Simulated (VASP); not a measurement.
Method: PBE GGA, VASP's PBE PAW potentials (set 64) (plane waves; VASP 6.6.1).

The input files of a VASP run:

### INCAR
```
LCHARG=.FALSE.
ISMEAR=0
LASPH=.TRUE.   ! aspherical one-centre terms
LMAXMIX=4   ! l cut-off of mixed one-centre charges
EDIFF=1E-6
ALGO=Normal
SYSTEM=ZnCu2SnSe4
ENCUT=400   ! plane-wave cut-off (eV)
GGA=PE
LREAL=.FALSE.   ! projection in real space or not
NELM=100
PREC=Accurate
LWAVE=.TRUE.
SIGMA=0.05
```

**POSCAR**
```
ZnCu2SnSe4
5.7546230
 -0.5009278615   0.5009278714   1.0000000090
  0.5009278615  -0.5009278714   1.0000000090
  0.5009278714   0.5009278615  -1.0000000090
Cu Zn Sn Se
2 1 1 4
Direct
  0.0000000000   0.0000000000   0.0000000000
  0.7500000000   0.2500000000   0.5000000000
  0.2500000000   0.7500000000   0.5000000000
  0.5000000000   0.5000000000   0.0000000000
  0.6382064468   0.6292898717   0.5280009219
  0.1012889498   0.1102055249   0.4719990781
  0.3707101283   0.8987110502   0.0089165751
  0.8897944751   0.3617935532   0.9910834249
```

### KPOINTS
```
Automatic
0
G
4 4 4
```

POTCAR, in this order: Cu Zn Sn_d Se (PBE.64 set). Program: vasp_std.

Unless said otherwise, spin-orbit coupling is left out, though it shifts the bands of the heavy elements here.

Task: What does the run give for the energy per atom (σ→0), band gap (on the k-mesh)?

Result: 
- energy per atom (σ→0) = -3698 meV/atom
- band gap (on the k-mesh) = 0.03 eV

**OSZICAR**
```
...
DAV:  10    -0.295833223377E+02    0.68884E-02   -0.10722E-01  1749   0.638E+00    0.202E-01
DAV:  11    -0.295848312224E+02   -0.15089E-02   -0.13112E-02  1864   0.159E+00    0.146E-01
DAV:  12    -0.295848735319E+02   -0.42310E-04   -0.15157E-03  1888   0.948E-01    0.743E-02
DAV:  13    -0.295849299885E+02   -0.56457E-04   -0.88922E-04  1872   0.500E-01    0.344E-02
DAV:  14    -0.295849270147E+02    0.29738E-05   -0.18825E-04  1880   0.250E-01    0.150E-02
DAV:  15    -0.295849321006E+02   -0.50859E-05   -0.31995E-05  1664   0.461E-02    0.709E-03
DAV:  16    -0.295849320141E+02    0.86438E-07   -0.39341E-06  1312   0.375E-02
   1 F= -.29584932E+02 E0= -.29584389E+02  d E =-.108699E-02
```

The structure was generated: ZnCu2SnSe4 was put into the kesterite type (I-4), a phase also known from measurement. It was relaxed first.
